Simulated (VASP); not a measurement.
An input for the unnamed code (written as the equivalent of a VASP run, and not itself run):

Unnamed-code input:
```yaml
crystal:
  lattice:
    - [0.0000000, 3.3000000, 3.3000000]
    - [3.3000000, 0.0000000, 3.3000000]
    - [3.3000000, 3.3000000, 0.0000000]
  atoms:
    - { symbol: Ba, position: [0.0000000, 0.0000000, 0.0000000] }
    - { symbol: Se, position: [0.5000000, 0.5000000, 0.5000000] }
kpoints:
  mp_grid: { grid: [5, 5, 5] }
hamiltonian:
  xc: pbe
  pseudopotentials: { kind: paw }
scf:
  occupations: { method: gaussian, width: 0.05 }
  max_iter: 100
output: { forces: true, stress: true, eigenvalues: true }
```

Q: Translate this input to VASP (INCAR, KPOINTS, POSCAR, choice of POTCAR).

A: One answer among several that fit: 
**INCAR**
```
! general
SYSTEM =BaSe
PREC   =Accurate
ENCUT  =400
LREAL  =.FALSE.
LASPH  =.TRUE.

! electronic loop
EDIFF  =1E-6
NELM   =100
ALGO   =Normal
LMAXMIX=4

! smearing
ISMEAR =0
SIGMA  =0.05

! functional
GGA    =PE

! ions
ISIF   =2

! output
LWAVE  =.FALSE.
LCHARG =.FALSE.
```

### KPOINTS
```
Automatic mesh
0
Gamma
5 5 5
0 0 0
```

**POSCAR**
```
BaSe
1
    0.0000000000     3.3000000000     3.3000000000
    3.3000000000     0.0000000000     3.3000000000
    3.3000000000     3.3000000000     0.0000000000
Ba Se
1 1
Direct
  0.0000000000   0.0000000000   0.0000000000
  0.5000000000   0.5000000000   0.5000000000
```

POTCAR, in this order: Ba_sv Se (PBE.64 set). Program: vasp_std.

What does not carry over: each code has its own PAW files, so the cut-off isn't converted (ENCUT is set for VASP's; basis.ecutwfc is left out, and the unnamed code then takes the one that its files recommend); the unnamed code stops its SCF on the density residual and VASP on the energy change (EDIFF).

The compound is BaSe in the rock salt structure. The cell was not relaxed at this level.
